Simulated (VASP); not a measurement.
A run of VASP 6.6.1 is set up as follows.

Contents of INCAR:

```
SYSTEM = NaSiPd3
PREC     = Accurate       ! precision mode
ENCUT    = 520            ! plane-wave cutoff, eV
EDIFF    = 1E-6           ! SCF threshold, eV
ISMEAR   = -1             ! smearing method
SIGMA    = 0.0351         ! smearing width, eV
LREAL    = .False.        ! projectors in reciprocal space
LASPH    = .True.         ! aspherical terms in the spheres
NELM     = 80             ! most SCF steps
ALGO     = Fast           ! electronic algorithm
ISIF     = 2              ! what is computed and relaxed
LWAVE    = .False.        ! write WAVECAR
LCHARG   = .True.         ! write CHGCAR
GGA      = PE             ! functional
LELF     = .True.         ! ELF
LVHAR    = .True.       
NBANDS   = 28             ! bands
```

File KPOINTS:

```
Automatic mesh
0
Gamma
  4 4 4
  0 0 0
```

Contents of POSCAR:

```
NaSiPd3
1.0
    4.2183380000      0.0000000000      0.0000000000
    0.0000000000      4.2183380000      0.0000000000
    0.0000000000      0.0000000000      4.2183380000
Na Pd Si
1 3 1
Direct
    0.0000000000      0.0000000000      0.0000000000
    0.0000000000      0.5000000000      0.5000000000
    0.5000000000      0.0000000000      0.5000000000
    0.5000000000      0.5000000000      0.0000000000
    0.5000000000      0.5000000000      0.5000000000
```

Potentials or basis: VASP PAW PBE potentials, release 64 (Na_pv, Pd, Si).

Command:

```bash
$ cat potpaw_PBE.64/Na_pv/POTCAR potpaw_PBE.64/Pd/POTCAR potpaw_PBE.64/Si/POTCAR > POTCAR
$ mpirun -np 1 vasp_std > vasp.out
```

Estimate the band gap on the k mesh.

none (metal or under the smearing width).

Predict the pressure.

37.9 GPa.

Caveat: the k mesh is coarse (spacing up to 0.37 Å⁻¹), so the values aren't converged; the pressure on the cell as given is tens of GPa.

The PBE single point behind this (5 atoms in its input) took 18 s on one MPI rank of Intel Xeon Platinum 8488C (Sapphire Rapids). The host was shared with other jobs.
